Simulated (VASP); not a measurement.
Energy against volume of HgS (zinc blende). All values below come from PBE GGA with D3 dispersion (zero damping), VASP's PBE PAW potentials (set 64) (plane waves; VASP). Run with 520 eV cut-off, 11×11×11 Γ-centred mesh, first-order Methfessel-Paxton smearing of 0.10 eV, potentials Hg S.

| V (Å³/atom) | E (eV/atom) |
|---|---|
| 24.275 | -2.54026 |
| 25.050 | -2.55483 |
| 25.824 | -2.55933 |
| 26.599 | -2.55550 |

Question: Fit these four points and predict the energy of the run at 27.374 Å³/atom.

Answer: A cubic in V^(−2/3), the third-order Birch-Murnaghan form, passes through the four points with V0 = 25.83 Å³/atom and B0 = 57 GPa, and gives -2.5448 eV/atom there. The run gave -2.5447 eV/atom, +0.0 meV/atom from the fit; all five points give B0 = 57 GPa.

The compound is HgS in the zinc blende structure, metacinnabar; cinnabar is the stable form. It was relaxed first.
